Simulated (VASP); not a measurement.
Output of a VASP run:

File OSZICAR:
```
...
   3 F= -.36460822E+02 E0= -.36460822E+02  d E =-.254969E-01
       N       E                     dE             d eps       ncg     rms          rms(c)
DAV:   1    -0.363935029855E+02    0.67310E-01   -0.30928E+01   684   0.181E+01    0.140E+00
DAV:   2    -0.364754212324E+02   -0.81918E-01   -0.91188E-01   755   0.387E+00    0.624E-01
DAV:   3    -0.364771781931E+02   -0.17570E-02   -0.40524E-02  1047   0.537E-01    0.452E-01
DAV:   4    -0.364765715011E+02    0.60669E-03   -0.23057E-03   783   0.194E-01    0.259E-01
DAV:   5    -0.364767044138E+02   -0.13291E-03   -0.17802E-03   781   0.179E-01    0.771E-02
DAV:   6    -0.364769385370E+02   -0.23412E-03   -0.43938E-04   886   0.766E-02    0.257E-02
DAV:   7    -0.364770193386E+02   -0.80802E-04   -0.52770E-05   744   0.277E-02    0.195E-02
DAV:   8    -0.364771159773E+02   -0.96639E-04   -0.26732E-05   549   0.195E-02    0.107E-02
DAV:   9    -0.364771816526E+02   -0.65675E-04   -0.16727E-05   527   0.138E-02    0.410E-03
DAV:  10    -0.364772329483E+02   -0.51296E-04   -0.11662E-05   525   0.104E-02    0.474E-03
DAV:  11    -0.364772629014E+02   -0.29953E-04   -0.55725E-06   487   0.734E-03    0.262E-03
DAV:  12    -0.364772747204E+02   -0.11819E-04   -0.22255E-06   488   0.417E-03    0.151E-03
DAV:  13    -0.364772860221E+02   -0.11302E-04   -0.20070E-06   454   0.317E-03    0.729E-04
DAV:  14    -0.364772904838E+02   -0.44618E-05   -0.97205E-07   463   0.246E-03
   4 F= -.36477290E+02 E0= -.36477290E+02  d E =-.419651E-01
       N       E                     dE             d eps       ncg     rms          rms(c)
DAV:   1    -0.364766674740E+02    0.61855E-03   -0.28138E-01   688   0.172E+00    0.130E-01
DAV:   2    -0.364773902772E+02   -0.72280E-03   -0.80730E-03   775   0.365E-01    0.568E-02
DAV:   3    -0.364774055608E+02   -0.15284E-04   -0.37135E-04   976   0.507E-02    0.411E-02
DAV:   4    -0.364774029150E+02    0.26458E-05   -0.18735E-05   590   0.178E-02
   5 F= -.36477403E+02 E0= -.36477403E+02  d E =-.420775E-01
       N       E                     dE             d eps       ncg     rms          rms(c)
DAV:   1    -0.364772875234E+02    0.11804E-03   -0.85823E-01   686   0.298E+00    0.224E-01
DAV:   2    -0.364794046639E+02   -0.21171E-02   -0.24212E-02   743   0.635E-01    0.938E-02
DAV:   3    -0.364794499360E+02   -0.45272E-04   -0.12099E-03   990   0.880E-02    0.648E-02
DAV:   4    -0.364794243777E+02    0.25558E-04   -0.52042E-05   711   0.309E-02    0.412E-02
DAV:   5    -0.364794117203E+02    0.12657E-04   -0.51927E-05   622   0.334E-02    0.154E-02
DAV:   6    -0.364794129993E+02   -0.12790E-05   -0.18798E-05   542   0.196E-02
   6 F= -.36479413E+02 E0= -.36479413E+02  d E =-.201008E-02
       N       E                     dE             d eps       ncg     rms          rms(c)
DAV:   1    -0.364730385157E+02    0.63732E-02   -0.31917E+00   684   0.575E+00    0.431E-01
DAV:   2    -0.364808602430E+02   -0.78217E-02   -0.89978E-02   755   0.123E+00    0.181E-01
DAV:   3    -0.364810005064E+02   -0.14026E-03   -0.44806E-03  1014   0.171E-01    0.126E-01
DAV:   4    -0.364808706030E+02    0.12990E-03   -0.19836E-04   807   0.607E-02    0.801E-02
DAV:   5    -0.364807844358E+02    0.86167E-04   -0.20173E-04   742   0.670E-02    0.307E-02
DAV:   6    -0.364807695408E+02    0.14895E-04   -0.95093E-05   911   0.401E-02    0.928E-03
DAV:   7    -0.364807678261E+02    0.17147E-05   -0.20253E-05   616   0.163E-02
   7 F= -.36480768E+02 E0= -.36480768E+02  d E =-.336491E-02
```

**OUTCAR**
```
------------------------ aborting loop because EDIFF is reached ----------------------------------------
  FORCE on cell =-STRESS in cart. coord.  units (eV):
  Direction    XX          YY          ZZ          XY          YZ          ZX
  --------------------------------------------------------------------------------------
  Total        0.9818186     -2.2890847     -0.2869213      0.0000000      0.0000000      0.0000000
  in kB        1.6793818     -3.9154351     -0.4907733      0.0000000      0.0000000      0.0000000
  external PRESSURE =      -0.9089422 kB  Pullay stress =       0.0000000 kB
  volume of cell :      936.68
      direct lattice vectors                 reciprocal lattice vectors
     4.741319643  0.000000000  0.000000000     0.210911745  0.000000000  0.000000000
     0.000000000  6.705238191  0.000000000     0.000000000  0.149137133  0.000000000
     0.000000000  0.000000000 29.463135620     0.000000000  0.000000000  0.033940719
 POSITION                                       TOTAL-FORCE (eV/Angst)
 -----------------------------------------------------------------------------------
      0.00000      0.00000      8.91997         0.000000      0.000000      0.019861
      2.37066      3.35262     11.08011         0.000000      0.000000      0.015710
      0.00000      0.00000     13.55428         0.000000      0.000000      0.017836
      2.37066      3.35262     15.90886         0.000000      0.000000     -0.017836
      0.00000      0.00000     18.38303         0.000000      0.000000     -0.015710
      2.37066      3.35262     20.54316         0.000000      0.000000     -0.019861
      2.37066      0.00000     11.12050         0.000000      0.000000      0.013288
      0.00000      3.35262      8.82390         0.000000      0.000000     -0.017173
      2.37066      0.00000     15.90196         0.000000      0.000000      0.025742
      0.00000      3.35262     13.56118         0.000000      0.000000     -0.025742
      2.37066      0.00000     20.63924         0.000000      0.000000      0.017173
      0.00000      3.35262     18.34263         0.000000      0.000000     -0.013288
 -----------------------------------------------------------------------------------
    total drift:                                0.000000      0.000000      0.000000
  FREE ENERGIE OF THE ION-ELECTRON SYSTEM (eV)
  ---------------------------------------------------
  free  energy   TOTEN  =       -36.4807678261 eV

  energy  without entropy=      -36.4807678261  energy(sigma->0) =      -36.48076783

 reached required accuracy - stopping structural energy minimisation
```
(Selected blocks of OUTCAR.)

POSCAR:
```
KBr(110) slab
1
    4.7413196427     0.0000000000     0.0000000000
    0.0000000000     6.7052381914    -0.0000000000
   -0.0000000000    -0.0000000000    29.4631356198
K Br
6 6
Direct
  0.0000000000   0.0000000000   0.2988450000
  0.5000000000   0.5000000000   0.3793070000
  0.0000000000   0.0000000000   0.4597690000
  0.5000000000   0.5000000000   0.5402310000
  0.0000000000   0.0000000000   0.6206930000
  0.5000000000   0.5000000000   0.7011550000
  0.5000000000   0.0000000000   0.3793070000
  0.0000000000   0.5000000000   0.2988450000
  0.5000000000   0.0000000000   0.5402310000
  0.0000000000   0.5000000000   0.4597690000
  0.5000000000   0.0000000000   0.7011550000
  0.0000000000   0.5000000000   0.6206930000
```

### Question
Write an INCAR and KPOINTS that could have produced this output.

### Answer
This is not unique; one that fits is the input of the run itself, PBE GGA, plane waves, VASP's PBE PAW potentials (set 64).

INCAR:
```
SYSTEM = KBr(110) slab
PREC = Normal
ENCUT = 400
EDIFF = 1E-5
NELM = 100
ALGO = Normal
LREAL = .FALSE.
LASPH = .TRUE.
ISMEAR = 0
SIGMA = 0.05
GGA = PE
LMAXMIX = 4
LWAVE = .TRUE.
LCHARG = .FALSE.
NELMIN = 4
LDIPOL = .TRUE.
IDIPOL = 3
DIPOL = 0.5 0.5 0.5
IBRION = 2
ISIF = 2
NSW = 50
EDIFFG = -0.03
```

KPOINTS:
```
Automatic mesh
0
Gamma
4 3 1
0 0 0
```

POTCAR, in this order: K_sv Br (PBE.64 set). Program: vasp_std.

The cell is a thin slab with vacuum, built from KBr (rock salt): (110) face.
